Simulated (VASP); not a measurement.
# LuAs2ClO4 (P1) in VASP: single point with r2SCAN

Aim: the single point of LuAs2ClO4 with r2SCAN.

Program: VASP 6.6.1. These are calculated values, not measurements. Logs are shortened: lines on timing, memory, paths and dates and some standing lists are left out, and cuts for length are marked.

## (1) The structure

The typed cell holds 8 atoms: a = 3.770 Å, b = 3.715 Å, c = 8.524 Å, α = 91.34°, β = 91.70°, γ = 90.79°.

The cell was built by a generator and needn't be a form met in nature.

## (2) Single point, r2SCAN

POSCAR

```
LuAs2ClO4
1.0
    3.7699352300     -0.0260212500     -0.0553364000
   -0.0260212500      3.7147283600     -0.0432851000
   -0.1281795000     -0.1002649000      8.5227894600
Cl Lu O As
1 1 4 2
Direct
    0.9817540000      0.9855020000      0.4948270000
    0.9939890000      0.0026810000      0.9929600000
    0.4972000000      0.9966910000      0.8496480000
    0.0053750000      0.5209780000      0.8498310000
    0.5013030000      0.0126810000      0.1526740000
    0.9948360000      0.5004480000      0.1490290000
    0.4944310000      0.4963360000      0.7164740000
    0.5073490000      0.4909740000      0.2799620000
```

INCAR.step1

```
SYSTEM = LuAs2ClO4
  PREC = Accurate
  ENCUT = 520
  ISMEAR = 1
  SIGMA = 0.0973
  LREAL = .False.
  LASPH = .True.
  NELM = 100
  NBANDS = 43
  GGA = PE
  ALGO = Normal
  EDIFF = 1E-4
  LWAVE = .True.
  LCHARG = .False.
```

INCAR.step2

```
SYSTEM = LuAs2ClO4
  PREC = Accurate
  ENCUT = 520
  EDIFF = 1E-6
  ISMEAR = 1
  SIGMA = 0.0973
  LREAL = .False.
  LASPH = .True.
  NELM = 100
  ALGO = Normal
  ISIF = 2
  LWAVE = .False.
  LCHARG = .True.
  METAGGA = R2SCAN
  LMIXTAU = .True.
  LELF = .True.
  LVHAR = .True.
  NBANDS = 43
  ISTART = 1
```

KPOINTS

```
Automatic mesh
0
Gamma
  5 5 2
  0.5 0.5 0
```

Potentials or basis: VASP PAW PBE potentials, release 64 (Cl, Lu, O, As).

Run with:

```bash
$ cat potpaw_PBE.64/Cl/POTCAR potpaw_PBE.64/Lu/POTCAR potpaw_PBE.64/O/POTCAR potpaw_PBE.64/As/POTCAR > POTCAR
$ cp INCAR.step1 INCAR
$ mpirun -np 1 vasp_std > vasp.out
$ cp INCAR.step2 INCAR
$ mpirun -np 1 vasp_std > vasp.out
```

OUTCAR:

```text
SYSTEM = LuAs2ClO4
   PREC = Accurate
   ENCUT = 520
   EDIFF = 1E-6
   ISMEAR = 1
   LREAL = .False.
   LASPH = .True.
   NELM = 100
   ISIF = 2
   METAGGA = R2SCAN
   ISTART = 1

 ion  position               nearest neighbor table
   1  0.982  0.986  0.495-
   2  0.994  0.003  0.993-   4 2.14   3 2.21   6 2.25   3 2.29   4 2.30   5 2.31   6 2.32   5 2.34

   3  0.497  0.997  0.850-   7 2.16   7 2.20   2 2.21   2 2.29
   4  0.005  0.521  0.850-   2 2.14   7 2.20   7 2.21   2 2.30
   5  0.501  0.013  0.153-   8 2.06   8 2.24   2 2.31   2 2.34
   6  0.995  0.500  0.149-   8 2.18   8 2.20   2 2.25   2 2.32
   7  0.494  0.496  0.716-   3 2.16   4 2.20   3 2.20   4 2.21
   8  0.507  0.491  0.280-   5 2.06   6 2.18   6 2.20   5 2.24

  LATTYP: Found a triclinic cell.
 ALAT       =     3.7704311240
 B/A-ratio  =     1.4134756497
 C/A-ratio  =     2.6110134076
 COS(alpha) =     0.0038155008
 COS(beta)  =     0.3521565961
 COS(gamma) =     0.7170491016

  Lattice vectors:

 A1 = (  -3.7699352300,   0.0260212500,   0.0553364000)
 A2 = (  -3.7959564800,   3.7407496100,   0.0120513000)
 A3 = (  -3.6157344800,  -3.5884422100,  -8.4241679600)

Analysis of symmetry for initial positions (statically):
=====================================================================
 Subroutine PRICEL returns:
 Original cell was already a primitive cell.

 Routine SETGRP: Setting up the symmetry group for a
 triclinic supercell.

 Subroutine GETGRP returns: Found  1 space group operations
 (whereof  1 operations were pure point group operations)
 out of a pool of  2 trial point group operations.

The static configuration has the point symmetry C_1 .

Analysis of symmetry for dynamics (positions and initial velocities):
=====================================================================
 Subroutine PRICEL returns:
 Original cell was already a primitive cell.

 Routine SETGRP: Setting up the symmetry group for a
 triclinic supercell.

 Subroutine GETGRP returns: Found  1 space group operations
 (whereof  1 operations were pure point group operations)
 out of a pool of  2 trial point group operations.

The dynamic configuration has the point symmetry C_1 .

 Subroutine INISYM returns: Found  1 space group operations
 (whereof  1 operations are pure point group operations),
 and found     1 'primitive' translations

----------------------------------------------------------------------------------------
[... 111 lines left out ...]
   ISIF   =      2    stress and relaxation
   ISYM   =      2    0-nonsym 1-usesym 2-fastsym
   POTIM  = 0.5000    time-step for ionic-motion
   TEBEG  =    0.0;   TEEND  =   0.0 temperature during run
   PSTRESS=    0.0 pullay stress
   NELECT =      66.0000    total number of electrons
   NUPDOWN=      -1.0000    fix difference up-down
   EMIN   =  10.00;   EMAX   =-10.00  energy-range for DOS
   EFERMI =   0.00;   METHOD = LEGACY
   ISMEAR =     1;   SIGMA  =   0.10  broadening in eV -4-tet -1-fermi 0-gaus
   EFERMI_NEDOS =   21; number of points for ismear=-14 and -15
   IALGO  =     38    algorithm
   IMIX   =      4    mixing-type and parameters
     AMIX     =   0.40;   BMIX     =  1.00
     AMIX_MAG =   1.60;   BMIX_MAG =  1.00
  volume/ion in A,a.u.               =      14.91       100.64
  Fermi-wavevector in a.u.,A,eV,Ry     =   1.343902  2.539607 24.573125  1.806074
  Thomas-Fermi vector in A             =   2.471939
   LORBIT       =      0    0 simple, 1 ext, 2 COOP (PROOUT), +10 PAW based schemes
   METAGGA = R2SCAN    functional components
   LHFCALC =     F    Hartree Fock is set to
   AEXX    =    0.0000 exact exchange contribution
   IVDW    =     0    specifies the selected vdW correction
   LEPSILON=     F    determine dielectric tensor
   LRPA    =     F    only Hartree local field effects (RPA)
 non-spin polarized calculation
 Methfessel and Paxton  Order N= 1 SIGMA  =   0.10
  energy-cutoff  :      520.00
  volume of cell :      119.31
 maximum number of plane-waves:      3233
   NGX = 15   NGY = 13   NGZ = 31

 number of electron      65.9999984 magnetization

 Free energy of the ion-electron system (eV)
  ---------------------------------------------------
  ext. energy  EPLUGINS =         0.00000000
  ---------------------------------------------------
  free energy    TOTEN  =      -111.19753140 eV

  energy without entropy =     -111.19775714  energy(sigma->0) =     -111.19760664

 E-fermi :   2.7306     XC(G=0): -11.0246

 val. band max:        2.6496280758   @ k =   0.5000   0.5000   0.0000
 cond. band min:       3.6510734752   @ k =  -0.1000   0.1000   0.0000
 fundamental gap:      1.0014453994
 Fermi energy:         2.7305970763

 k-point     1 :       0.1000    0.1000    0.0000
  band No.  band energies     occupation
      1     -52.3399      2.00000
      2     -22.7312      2.00000
      3     -22.5203      2.00000
      4     -22.5069      2.00000
      5     -17.0983      2.00000
      6     -16.1964      2.00000
[... 1093 lines left out ...]
     42      12.0853      0.00000
     43      12.3703      0.00000

 [... further k-points ...]

------------------------ aborting loop because EDIFF is reached ----------------------------------------

  FORCE on cell =-STRESS in cart. coord.  units (eV):
  Direction    XX          YY          ZZ          XY          YZ          ZX
  --------------------------------------------------------------------------------------
  -------------------------------------------------------------------------------------
  Total       -8.4819586     -6.9712911     -4.5792661      1.1908532      1.2159135      1.1667557
  in kB     -113.9046659    -93.6178328    -61.4952037     15.9920299     16.3285661     15.6684231
  external PRESSURE =     -89.6725674 kB  Pullay stress =       0.0000000 kB

 VOLUME and BASIS-vectors are now :
 -----------------------------------------------------------------------------
  energy-cutoff  :      520.00
  volume of cell :      119.31
      direct lattice vectors                 reciprocal lattice vectors
     3.769935230 -0.026021250 -0.055336400     0.265328600  0.001905356  0.004012856
    -0.026021250  3.714728360 -0.043285100     0.001905356  0.269249278  0.003196193
    -0.128179500 -0.100264900  8.522789460     0.001732391  0.001379820  0.117374764

 POSITION                                       TOTAL-FORCE (eV/Angst)
 -----------------------------------------------------------------------------------
      3.61208      3.58571      4.12032         0.059835      0.122222      0.310773
      3.61993     -0.11546      8.40767         0.288699      0.557169      1.372278
      1.73957      3.60431      7.17072        -0.207479      0.232199     -2.594432
     -0.10222      1.84994      7.22008        -0.088739     -1.452359     -2.958700
      1.86998      0.01875      1.27292        -0.052313      0.361767      1.862604
      3.71834      1.81820      1.19343        -0.107603      0.437422      2.225250
      1.75922      1.75905      6.05751        -0.090230      0.279281      3.176056
      1.86401      1.78256      2.33673         0.197828     -0.537702     -3.393829
 -----------------------------------------------------------------------------------
    total drift:                               -0.023165      0.017421     -0.014886

  FREE ENERGIE OF THE ION-ELECTRON SYSTEM (eV)
  ---------------------------------------------------
  free  energy   TOTEN  =      -111.1975313986 eV

  energy  without entropy=     -111.1977571370  energy(sigma->0) =     -111.19760664
```

OSZICAR.step1:

```text
N       E                     dE             d eps       ncg     rms          rms(c)
DAV:   1     0.578896775155E+03    0.57890E+03   -0.29163E+04  3411   0.404E+03
DAV:   2     0.338297858929E+02   -0.54507E+03   -0.50435E+03  2988   0.726E+02
DAV:   3    -0.518129367814E+02   -0.85643E+02   -0.82518E+02  2592   0.162E+02
DAV:   4    -0.578009852017E+02   -0.59880E+01   -0.59274E+01  2944   0.429E+01
DAV:   5    -0.580802012300E+02   -0.27922E+00   -0.27867E+00  3744   0.725E+00    0.197E+01
DAV:   6    -0.485668554853E+02    0.95133E+01   -0.31674E+01  3092   0.588E+01    0.956E+00
DAV:   7    -0.484159386174E+02    0.15092E+00   -0.56079E+00  3272   0.299E+01    0.556E+00
DAV:   8    -0.483768010600E+02    0.39138E-01   -0.14999E+00  3440   0.193E+01    0.154E+00
DAV:   9    -0.483679650183E+02    0.88360E-02   -0.23592E-01  3386   0.715E+00    0.494E-01
DAV:  10    -0.483678078760E+02    0.15714E-03   -0.47163E-02  3328   0.315E+00    0.216E-01
DAV:  11    -0.483687218278E+02   -0.91395E-03   -0.10432E-02  3125   0.530E-01    0.114E-01
DAV:  12    -0.483687538427E+02   -0.32015E-04   -0.63612E-04  3053   0.272E-01
   1 F= -.48368754E+02 E0= -.48368829E+02  d E =0.225755E-03
```

Wall time 6.5 min (1 thread of Intel Xeon Platinum 8488C (Sapphire Rapids), shared host); peak memory 0.31 GiB.

What came out:

```
Free energy            : -111.1975 eV
Pressure               : -9.0 GPa
Largest force          : 3.442 eV/Å
Band gap on the k mesh : 1.00 eV, indirect (least direct gap 1.68 eV)
```

Forces on the atoms (eV/Å):
```
Cl   0.060  0.122  0.311
Lu   0.289  0.557  1.372
O   -0.207  0.232 -2.594
O   -0.089 -1.452 -2.959
O   -0.052  0.362  1.863
O   -0.108  0.437  2.225
As  -0.090  0.279  3.176
As   0.198 -0.538 -3.394
```

Stress tensor (GPa, compression positive):
```
-11.39   1.60   1.57
  1.60  -9.36   1.63
  1.57   1.63  -6.15
```

Levels at points of the mesh, in eV from the valence-band top:
```tsv
k point	band 30	band 31	band 32	band 33	band 34	band 35	band 36	band 37
(0.50, 0.50, 0.00)	-1.47	-1.28	-0.86	0.00	2.93	3.10	3.31	3.91
(0.50, 0.50, 0.50)	-1.46	-1.28	-0.86	0.00	2.76	2.85	4.06	4.18
```

Caveat: the PAW data sets were made with another functional, which shifts forces and pressure a little; spin-orbit coupling is left out, which moves the levels of the heavy elements.
